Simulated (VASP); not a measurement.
**In2Ni3Se2: structure and properties in VASP**

Wanted: the relaxed cell of In2Ni3Se2 and its properties. The steps: relaxing cell and atoms (rev-vdW-DF2 + U), density, ELF and potential (rev-vdW-DF2 + U), bands along the symmetry lines (rev-vdW-DF2 + U), density of states (rev-vdW-DF2 + U), optical spectrum (rev-vdW-DF2 + U) and zone-centre phonons (rev-vdW-DF2 + U). The start is a computed cell from the Materials Project.

Program: VASP 6.6.1. Level of theory: rev-vdW-DF2, DFT+U (Ni d 3 eV), spin-polarised from a ferromagnetic start; plane waves and PAW (In_d, Ni, Se). Results are calculated unless marked as measured.

Most raw output is cut from this account.

## Step 1: The structure

Before any relaxation, the start is as follows. It takes space group R-3m (No. 166, trigonal). The conventional cell has a = 5.420 Å, b = 5.420 Å, c = 14.152 Å, α = 90.00°, β = 90.00°, γ = 120.00°. Nearest to In lie 6 Ni at 2.83 Å and 6 Se at 3.21 Å. In has 6 Ni at 2.71 Å and 2 Se at 3.07 Å nearest. Nearest to Ni lie 2 Se at 2.27 Å. Se has 3 Ni at 2.27 Å and 4 In at 3.07 to 3.21 Å nearest. Farther neighbours and most contacts between anions are not listed.

As a file:

```xyz
7
Lattice="2.7101 1.5647 4.7175 -2.7101 1.5647 4.7175 0.0000 -3.1293 4.7175" Properties=species:S:1:pos:R:3 pbc="T T T"
In    0.0000    0.0000    0.0000
In    0.0000    0.0000    7.0762
Ni    0.0000   -1.5647    2.3587
Ni   -1.3550    0.7823    2.3587
Ni    1.3550    0.7823    2.3587
Se    0.0000    0.0000    4.0022
Se    0.0000    0.0000   10.1502
```

## Step 2: Relaxing cell and atoms (rev-vdW-DF2 + U)

The start need not lie at this functional's minimum. ISIF = 3 frees volume, shape and positions, and EDIFFG sets the threshold on forces and stress at which the search stops. rev-vdW-DF2 revises the exchange of vdW-DF2 for solids. LUSE_VDW switches on a nonlocal correlation term for dispersion. A Hubbard U penalises fractional filling of the localised shell, which semilocal functionals favour.

Contents of INCAR:

```
SYSTEM = In2Ni3Se2
PREC = Accurate
ENCUT = 400
EDIFF = 1E-06
NELM = 100
ISMEAR = 0
SIGMA = 0.05
LREAL = .FALSE.
ALGO = Normal
GGA = MK
AGGAC = 0
LUSE_VDW = .TRUE.
PARAM1 = 0.1234
PARAM2 = 0.711357
ZAB_VDW = -1.8867
LASPH = .TRUE.
NBANDS = 47
ISPIN = 2
MAGMOM = 0 0 1 1 1 0 0
LDAU = .TRUE.
LDAUTYPE = 2
LDAUL = -1 2 -1
LDAUU = 0 3 0
LDAUJ = 0 0 0
LDAUPRINT = 1
LMAXMIX = 4
LORBIT = 11
LWAVE = .FALSE.
LCHARG = .FALSE.
KPAR = 4
IBRION = 2
NSW = 60
ISIF = 3
EDIFFG = -0.01
```

Contents of POSCAR:

```
In2Ni3Se2
1.0
    2.7100825649      1.5646668984      4.7174557328
   -2.7100825649      1.5646668984      4.7174557328
    0.0000000000     -3.1293337967      4.7174557328
In Ni Se
2 3 2
Direct
    0.0000000000      0.0000000000      0.0000000000
    0.5000000000      0.5000000000      0.5000000000
    0.0000000000      0.0000000000      0.5000000000
    0.0000000000      0.5000000000      0.0000000000
    0.5000000000      0.0000000000      0.0000000000
    0.2827914800      0.2827914800      0.2827914800
    0.7172085200      0.7172085200      0.7172085200
```

Contents of KPOINTS:

```
Automatic mesh
0
Gamma
5 5 5
0 0 0
```

The projector-augmented-wave data sets are In_d, Ni and Se (PBE family, release 64).

Command:

```bash
mpirun -np 4 vasp_std
```

It took 16 min on 4 MPI ranks of AMD EPYC 9R14 (Zen 4), shared host; peak memory 2.7 GiB; 65 min of CPU time.

The moments of the start collapse, so the state is non-magnetic; other starts or orders were not tried. The k-mesh is coarse for a metal. The PAW data sets were made with PBE, which is usual practice but a small mismatch for other functionals. The run keeps the 12 symmetry operations of its start, so it cannot find a distortion of lower symmetry.

The steps of the relaxation:

```
step  energy less that of the first step (eV)  largest force (eV/Å)  pressure (GPa)  volume (Å³)
   1                                   0.0000                0.0513           -0.76       120.02
   2                                  -0.0019                0.1113            0.48       118.61
   3                                  -0.0026                0.0548            0.05       119.09
   4                                  -0.0033                0.0103            0.04       118.99
   5                                  -0.0035                0.0227            0.02       118.92
   6                                  -0.0035                0.0246            0.02       118.92
   7                                  -0.0035                0.0274            0.05       118.91
   8                                  -0.0036                0.0207           -0.04       118.99
   9                                  -0.0036                0.0177            0.00       119.03
  10                                  -0.0036                0.0112           -0.09       119.11
  11                                  -0.0036                0.0145            0.00       119.07
  12                                  -0.0036                0.0131           -0.08       119.08
  13                                  -0.0036                0.0164            0.02       119.01
  14                                  -0.0036                0.0005            0.00       119.05
```

```
conventional cell, symmetrised  before   after  change
                         a (Å)   5.420   5.389  -0.6 %
                         b (Å)   5.420   5.389  -0.6 %
                         c (Å)  14.152  14.203  +0.4 %
              volume (Å³/atom)   17.15   17.01  -0.8 %
```

The relaxed structure:

```cif
data_structure
_symmetry_space_group_name_H-M 'P 1'
_symmetry_Int_Tables_number 1
_cell_length_a 5.6650
_cell_length_b 5.6650
_cell_length_c 5.6650
_cell_angle_alpha 56.798
_cell_angle_beta 56.798
_cell_angle_gamma 56.798
_cell_volume 119.05
loop_
_atom_site_label
_atom_site_type_symbol
_atom_site_fract_x
_atom_site_fract_y
_atom_site_fract_z
_atom_site_occupancy
In1 In 0.00000 0.00000 0.00000 1
In2 In 0.50000 0.50000 0.50000 1
Ni3 Ni 0.00000 0.00000 0.50000 1
Ni4 Ni 0.00000 0.50000 0.00000 1
Ni5 Ni 0.50000 0.00000 0.00000 1
Se6 Se 0.28273 0.28273 0.28273 1
Se7 Se 0.71727 0.71727 0.71727 1
```

This step gave:

```
electrons                                         : 68
bands                                             : 47
irreducible k points                              : 19
symmetry operations                               : 12
free energy (TOTEN)                               : -10.25 eV
energy at zero smearing                           : -10.25 eV
Fermi energy                                      : 7.771 eV
pressure                                          : 0.004635 GPa
moment of the cell, from the last line of the log : 0 μB
metallic                                          : yes
SCF cycles over all ionic steps                   : 99
```

The spin moment in the PAW sphere vanishes on all atoms.

It ends with a largest force of 0.001 eV/Å and a pressure of 0.00 GPa.

## Step 3: Density, ELF and potential (rev-vdW-DF2 + U)

The relaxed cell gets a fresh self-consistent run, on a basis set for its own volume, to fix the density and to check the remaining stress.

Edit INCAR of step 2 so:

```diff
@@ -28,7 +28,5 @@
 LWAVE = .FALSE.
-LCHARG = .FALSE.
-KPAR = 4
-IBRION = 2
-NSW = 60
-ISIF = 3
-EDIFFG = -0.01
+LCHARG = .TRUE.
+ISIF = 2
+LELF = .TRUE.
+LVHAR = .TRUE.
```

Contents of POSCAR:

```
In2Ni3Se2
1.0
    2.6943222680      1.5555676867      4.7342206087
   -2.6943222680      1.5555676867      4.7342206087
    0.0000000000     -3.1111353734      4.7342206087
In Ni Se
2 3 2
Direct
    0.0000000000      0.0000000000      0.0000000000
    0.5000000000      0.5000000000      0.5000000000
    0.0000000000      0.0000000000      0.5000000000
    0.0000000000      0.5000000000      0.0000000000
    0.5000000000      0.0000000000      0.0000000000
    0.2827300092      0.2827300092      0.2827300092
    0.7172699908      0.7172699908      0.7172699908
```

KPOINTS is that of step 2.

Command:

```bash
mpirun -np 4 vasp_std
```

The job ended after 75 s (4 MPI ranks; peak memory 1.2 GiB; 5 min of CPU time).

With spin, VASP writes an ELF for each channel.

This step gave:

- electronic steps: 17
- bands: 48
- free energy (TOTEN): -10.24 eV
- energy at zero smearing: -10.24 eV
- pressure: -0.03750 GPa
- moment of the cell, from the last line of the log: 0.014 μB

Valence electrons inside each PAW sphere by angular momentum. Sphere charges, by row:

```
atom  s (e)  p (e)  d (e)  tot (e)
 In1    0.9  0.517  9.881     11.3
 In2  0.938  0.579  9.882     11.4
 Ni3  0.415  0.465  8.629    9.509
 Ni4  0.415  0.465  8.629    9.509
 Ni5  0.415  0.465  8.629    9.509
 Se6  1.468  2.342  0.082    3.893
 Se7  1.468  2.342  0.082    3.893
```

Valence density in the ac plane of the conventional cell at fractional y = 0.000, with atoms of In and Ni and Se within 0.2 Å of it. It is the smooth field of the valence electrons, not physical close to the nuclei.

Ten steps, logarithmic in the rise over the least value, from '0' (0.04 × 1e0 e/Å³) to '9' (9.92 × 1e0 e/Å³), each cell a mean:
```
974210010001368
432111111111234
122222111122222
223443222234322
333333212233333
443321111112344
044310000012342
443210011001344
332100111100123
211001122110011
642112455321235
985224899632379
974224798522368
432112343211124
211001121100011
432100111101234
344210000001344
244311000012343
443322111122344
223443222234332
122333212233322
222221111112222
653111111111245
985210000001379
```
Columns run along a (5.4 Å), rows up along c (14.2 Å), edges of the conventional cell, whose origin can differ from the input's. Atoms in or near the plane, at fractional coordinates: In at (0.00, 0.00), In at (0.00, 0.50), Ni at (0.50, 0.50), Se at (0.00, 0.28), Se at (0.00, 0.72).

Electrostatic potential energy in the ac plane of the conventional cell at fractional y = 0.000, with atoms of In and Ni and Se within 0.2 Å of it. With pseudopotentials it is smooth inside the atoms' cores, unlike the true potential.

Values in eV, 24 rows by 15 columns, each cell a mean:
```
-70 -59 -25  -3   1   2   3   2   2   3   2   0 -11 -45 -68
-20 -12  -3   1   2   3   3   2   2   3   2   1  -1  -7 -17
  1   1   0  -1  -1   0   2   2   2   1   0  -1   0   1   1
  2   0  -4 -10 -10  -4   0   1   0  -2  -8 -11  -7  -1   1
 -2  -2  -4  -8  -7  -3   0   1   1  -1  -6  -8  -6  -3  -2
-37 -27  -8  -2   0   2   2   3   2   2   1  -1  -4 -17 -34
-26 -47 -25  -2   2   3   2   2   2   3   2   0 -10 -43 -37
-42 -37 -13   0   2   2   2   1   1   2   2   1  -4 -27 -42
 -6  -3   1   2   3   2   1   1   1   2   2   3   1  -1  -4
 -1   0   1   2   3   2   1   1   1   2   3   3   2   0  -1
-38 -25  -7   0   1  -1  -9 -17 -13  -4   1   1  -3 -16 -34
-73 -67 -31  -4  -2 -11 -49 -70 -64 -26  -4  -2 -15 -53 -72
-70 -59 -25  -3  -1  -8 -37 -59 -52 -19  -3  -1 -11 -45 -68
-21 -13  -3   1   2   1  -3  -7  -5  -1   2   2  -1  -8 -18
  0   0   2   3   3   2   2   1   1   2   3   3   2   1   0
-16  -9  -1   2   2   2   1   1   1   2   2   2   0  -4 -14
-38 -44 -19  -1   2   2   2   1   2   2   2   1  -7 -36 -43
-34 -46 -22  -2   2   3   3   3   3   3   2   0  -9 -40 -42
-25 -15  -5  -3  -1   1   2   2   2   1   0  -2  -3  -9 -21
  0  -1  -5 -10 -10  -4   0   1   0  -2  -8 -11  -8  -2   0
  2   1  -3  -7  -8  -3   0   1   1  -1  -6  -8  -5  -1   2
  0   0   0   0   1   1   2   2   2   2   1   0   0   0   0
-38 -25  -7   0   2   3   3   2   2   3   2   1  -3 -16 -33
-73 -67 -32  -4   1   2   3   2   2   3   2  -1 -15 -53 -72
```
Columns run along a (5.4 Å; values clipped at the 3rd and 97th percentile), rows up along c (14.2 Å), edges of the conventional cell, whose origin can differ from the input's. Atoms in or near the plane, at fractional coordinates: In at (0.00, 0.00), In at (0.00, 0.50), Ni at (0.50, 0.50), Se at (0.00, 0.28), Se at (0.00, 0.72).

ELF of up spins in the ac plane of the conventional cell at fractional y = 0.000, with atoms of In and Ni and Se within 0.2 Å of it. It is the smooth field of the valence electrons, not physical close to the nuclei.

Values, 24 rows by 15 columns, each cell a mean:
```
0.09 0.16 0.29 0.22 0.14 0.11 0.11 0.12 0.11 0.11 0.12 0.17 0.27 0.24 0.10
0.30 0.30 0.27 0.23 0.19 0.17 0.18 0.18 0.18 0.17 0.17 0.21 0.25 0.29 0.30
0.29 0.27 0.23 0.21 0.20 0.19 0.21 0.22 0.21 0.20 0.20 0.20 0.22 0.25 0.29
0.22 0.19 0.20 0.18 0.19 0.21 0.23 0.28 0.26 0.22 0.20 0.18 0.19 0.19 0.21
0.44 0.37 0.26 0.21 0.20 0.21 0.25 0.31 0.28 0.22 0.21 0.20 0.23 0.31 0.42
0.69 0.73 0.63 0.40 0.23 0.19 0.20 0.22 0.21 0.19 0.20 0.30 0.53 0.71 0.71
0.53 0.74 0.81 0.64 0.30 0.14 0.11 0.12 0.12 0.12 0.20 0.48 0.76 0.81 0.62
0.82 0.86 0.81 0.54 0.20 0.10 0.12 0.14 0.13 0.10 0.12 0.36 0.72 0.86 0.84
0.76 0.69 0.49 0.20 0.09 0.13 0.21 0.26 0.24 0.17 0.10 0.12 0.35 0.62 0.74
0.24 0.21 0.14 0.10 0.12 0.19 0.26 0.30 0.28 0.23 0.15 0.10 0.12 0.18 0.23
0.23 0.26 0.25 0.22 0.21 0.20 0.19 0.15 0.17 0.20 0.20 0.22 0.23 0.27 0.25
0.07 0.12 0.30 0.29 0.24 0.18 0.06 0.01 0.03 0.13 0.22 0.27 0.32 0.21 0.06
0.09 0.16 0.30 0.27 0.24 0.19 0.10 0.04 0.06 0.15 0.22 0.26 0.30 0.24 0.10
0.24 0.24 0.21 0.18 0.18 0.20 0.21 0.20 0.21 0.21 0.19 0.18 0.19 0.23 0.24
0.35 0.29 0.18 0.09 0.10 0.18 0.27 0.31 0.30 0.22 0.13 0.08 0.13 0.25 0.33
0.85 0.81 0.63 0.30 0.10 0.11 0.18 0.22 0.20 0.14 0.09 0.17 0.48 0.75 0.84
0.73 0.82 0.83 0.61 0.24 0.10 0.11 0.12 0.11 0.10 0.14 0.42 0.76 0.85 0.77
0.55 0.74 0.79 0.60 0.29 0.16 0.13 0.13 0.13 0.14 0.21 0.45 0.73 0.80 0.64
0.68 0.66 0.51 0.31 0.21 0.20 0.23 0.25 0.24 0.21 0.20 0.25 0.41 0.61 0.68
0.34 0.27 0.22 0.19 0.19 0.21 0.25 0.31 0.28 0.22 0.20 0.19 0.21 0.24 0.32
0.23 0.20 0.20 0.19 0.20 0.21 0.23 0.26 0.25 0.21 0.20 0.19 0.19 0.20 0.22
0.30 0.29 0.25 0.22 0.20 0.19 0.20 0.20 0.20 0.19 0.19 0.21 0.24 0.27 0.30
0.25 0.29 0.28 0.22 0.17 0.15 0.16 0.17 0.17 0.15 0.16 0.20 0.25 0.29 0.27
0.09 0.11 0.28 0.22 0.13 0.09 0.09 0.10 0.10 0.09 0.11 0.17 0.28 0.20 0.05
```
Columns run along a (5.4 Å), rows up along c (14.2 Å), edges of the conventional cell, whose origin can differ from the input's. Atoms in or near the plane, at fractional coordinates: In at (0.00, 0.00), In at (0.00, 0.50), Ni at (0.50, 0.50), Se at (0.00, 0.28), Se at (0.00, 0.72).

In this run the pressure is -0.04 GPa, small enough to go on.

## Step 4: Bands along the symmetry lines (rev-vdW-DF2 + U)

Levels along the symmetry lines show where the bands peak and cross; KPOINTS_OPT computes them in the converged potential.

Edit INCAR of step 3 so:

```diff
@@ -16,3 +16,3 @@
 LASPH = .TRUE.
-NBANDS = 47
+NBANDS = 58
 ISPIN = 2
@@ -28,5 +28,3 @@
 LWAVE = .FALSE.
-LCHARG = .TRUE.
-ISIF = 2
-LELF = .TRUE.
-LVHAR = .TRUE.
+LCHARG = .FALSE.
+KPAR = 4
```

POSCAR is that of step 3.

KPOINTS is that of step 3.

Contents of KPOINTS_OPT:

```
Line mode
12
Line-mode
Reciprocal
  0.00000000   0.00000000   0.00000000 GAMMA
  0.50000000   0.00000000   0.00000000 L

  0.50000000   0.00000000   0.00000000 L
  0.50000000   0.23864298  -0.23864298 B1

  0.76135702   0.50000000   0.23864298 B
  0.50000000   0.50000000   0.50000000 Z

  0.50000000   0.50000000   0.50000000 Z
  0.00000000   0.00000000   0.00000000 GAMMA

  0.00000000   0.00000000   0.00000000 GAMMA
  0.36932149   0.00000000  -0.36932149 X

  0.63067851   0.36932149   0.00000000 Q
  0.50000000   0.50000000   0.00000000 F

  0.50000000   0.50000000   0.00000000 F
  0.63067851   0.63067851   0.23864298 P1

  0.63067851   0.63067851   0.23864298 P1
  0.50000000   0.50000000   0.50000000 Z

  0.50000000   0.00000000   0.00000000 L
  0.76135702   0.36932149   0.36932149 P
```

Command:

```bash
mpirun -np 4 vasp_std
```

Run time: 5.5 min. Hardware: 4 MPI ranks; peak memory 2.8 GiB.

Spin-orbit coupling is off here; with elements this heavy it splits and shifts levels by tenths of an eV or more.

This step gave:

```
bands                                             : 58
pressure                                          : -0.02611 GPa
moment of the cell, from the last line of the log : 0.0136 μB
```

Spin up. The electronic bands at the labelled points (eV, zero at the Fermi level; # counts the bands kept):

```
          point    #19    #20    #21    #22    #23    #24   #25   #26
              Γ  -1.43  -1.25  -1.25  -0.82  -0.47  -0.47  0.00  0.46
0.45 of the way  -1.58  -1.31  -0.84  -0.42  -0.17   0.32  0.87  2.07
              L  -1.49  -1.47  -0.28  -0.22   0.80   0.99  2.04  2.49
0.45 of the way  -1.50  -1.38  -0.77   0.01   0.33   1.47  2.45  2.46
             B1  -1.34  -1.27  -1.07  -0.07   0.03   1.89  2.45  3.63
      jump to B  -1.34  -1.27  -1.07  -0.07   0.03   1.89  2.45  3.63
0.55 of the way  -1.47  -1.07  -0.66  -0.12   0.10   1.35  2.70  2.75
              Z  -1.45  -0.82  -0.18  -0.18   0.68   0.68  2.02  3.37
0.55 of the way  -1.44  -0.88  -0.88  -0.82   0.13   0.13  0.79  1.93
              Γ  -1.43  -1.25  -1.25  -0.82  -0.47  -0.47  0.00  0.46
0.45 of the way  -1.57  -1.28  -1.13  -0.21   0.11   0.84  1.16  2.45
              X  -1.41  -1.24  -0.98  -0.50   0.41   1.98  2.56  2.65
      jump to Q  -1.41  -1.24  -0.98  -0.50   0.41   1.98  2.56  2.65
0.45 of the way  -1.36  -1.14  -0.89  -0.72   0.76   1.50  2.57  3.16
              F  -1.16  -1.04  -0.90  -0.82   1.04   1.15  2.46  3.44
0.45 of the way  -1.30  -1.16  -0.88  -0.66   0.94   1.41  2.41  3.12
             P1  -1.40  -1.25  -0.90  -0.40   0.65   2.04  2.15  2.55
0.45 of the way  -1.45  -1.09  -0.64  -0.29   0.36   1.24  2.60  2.86
              Z  -1.45  -0.82  -0.18  -0.18   0.68   0.68  2.02  3.37
      jump to L  -1.49  -1.47  -0.28  -0.22   0.80   0.99  2.04  2.49
0.45 of the way  -1.47  -1.31  -0.66  -0.23   0.37   1.71  1.91  3.06
              P  -1.40  -1.25  -0.90  -0.40   0.65   2.04  2.15  2.55
```

Of the projections kept (In, Ni, Se), the largest for each band there; the rest of the weight can lie on other orbitals:

```
point      #19      #20      #21      #22      #23      #24      #25      #26
    Γ  Ni 0.99  In 0.54  In 0.54  Ni 1.00  Ni 0.85  Ni 0.85  Ni 0.70  Ni 0.74
    L  Ni 0.89  Ni 0.99  Ni 0.65  Ni 0.91  Ni 0.46  Ni 0.44  Ni 0.45  Ni 0.44
   B1  Ni 0.74  Ni 0.94  Ni 0.72  Ni 0.71  Ni 0.63  Ni 0.50  Ni 0.53  In 0.42
    B  Ni 0.74  Ni 0.94  Ni 0.72  Ni 0.71  Ni 0.63  Ni 0.50  Ni 0.53  In 0.42
    Z  Ni 0.99  Ni 1.00  Ni 0.86  Ni 0.86  In 0.45  In 0.45  Ni 0.52  In 0.70
    Γ  Ni 0.99  In 0.54  In 0.54  Ni 1.00  Ni 0.85  Ni 0.85  Ni 0.70  Ni 0.74
```

Spin down. Electronic bands along the path, in eV, zero at the Fermi level; # counts the bands kept:

```
          point    #19    #20    #21    #22    #23    #24   #25   #26
              Γ  -1.43  -1.25  -1.25  -0.81  -0.46  -0.46  0.00  0.47
0.45 of the way  -1.57  -1.31  -0.84  -0.42  -0.16   0.33  0.88  2.08
              L  -1.49  -1.47  -0.27  -0.21   0.80   0.99  2.04  2.49
0.45 of the way  -1.50  -1.38  -0.77   0.02   0.34   1.48  2.46  2.47
             B1  -1.34  -1.26  -1.06  -0.06   0.04   1.89  2.45  3.63
      jump to B  -1.34  -1.26  -1.06  -0.06   0.04   1.89  2.45  3.63
0.55 of the way  -1.47  -1.07  -0.65  -0.11   0.11   1.36  2.70  2.76
              Z  -1.44  -0.81  -0.17  -0.17   0.67   0.67  2.02  3.37
0.55 of the way  -1.44  -0.87  -0.87  -0.81   0.14   0.14  0.80  1.93
              Γ  -1.43  -1.25  -1.25  -0.81  -0.46  -0.46  0.00  0.47
0.45 of the way  -1.57  -1.27  -1.13  -0.21   0.12   0.85  1.17  2.45
              X  -1.41  -1.23  -0.97  -0.49   0.42   1.99  2.56  2.65
      jump to Q  -1.41  -1.23  -0.97  -0.49   0.42   1.99  2.56  2.65
0.45 of the way  -1.36  -1.14  -0.89  -0.71   0.76   1.50  2.57  3.17
              F  -1.16  -1.04  -0.90  -0.81   1.05   1.15  2.47  3.44
0.45 of the way  -1.29  -1.15  -0.87  -0.65   0.94   1.41  2.41  3.12
             P1  -1.39  -1.25  -0.90  -0.39   0.66   2.05  2.16  2.55
0.45 of the way  -1.45  -1.09  -0.64  -0.28   0.36   1.25  2.60  2.87
              Z  -1.44  -0.81  -0.17  -0.17   0.67   0.67  2.02  3.37
      jump to L  -1.49  -1.47  -0.27  -0.21   0.80   0.99  2.04  2.49
0.45 of the way  -1.46  -1.31  -0.65  -0.23   0.37   1.71  1.92  3.06
              P  -1.39  -1.25  -0.90  -0.39   0.66   2.05  2.16  2.55
```

Of the projections kept (In, Ni, Se), the largest for each band there; the rest of the weight can lie on other orbitals:

```
point      #19      #20      #21      #22      #23      #24      #25      #26
    Γ  Ni 0.99  In 0.54  In 0.54  Ni 1.00  Ni 0.85  Ni 0.85  Ni 0.70  Ni 0.74
    L  Ni 0.89  Ni 0.99  Ni 0.65  Ni 0.91  Ni 0.46  Ni 0.44  Ni 0.45  Ni 0.44
   B1  Ni 0.74  Ni 0.94  Ni 0.72  Ni 0.71  Ni 0.63  Ni 0.50  Ni 0.53  In 0.42
    B  Ni 0.74  Ni 0.94  Ni 0.72  Ni 0.71  Ni 0.63  Ni 0.50  Ni 0.53  In 0.42
    Z  Ni 0.99  Ni 1.00  Ni 0.86  Ni 0.86  In 0.45  In 0.45  Ni 0.52  In 0.70
    Γ  Ni 0.99  In 0.54  In 0.54  Ni 1.00  Ni 0.85  Ni 0.85  Ni 0.70  Ni 0.74
```

There is no gap at this level.

(Part 1 of 2 ends here.)

[Lines on the potential files, build, host, timing and source positions are cut from VASP's logs without a mark.]

[Logs are printed without paths, hosts, clocks, repeated set-up lines and the standing remarks that a program may print on its own settings, such as how far it seeks lower states.]

[Hosts, paths, dates, database ids (printed as entryN), source tags and the programs' standing remarks are cut or masked in the printed files.]

[A measured line is paired with the nearest computed mode of its activity, which favours agreement.]

[In band tables of VASP the shares of atoms and orbitals are scaled to a sum of 1 inside the atoms' spheres.]
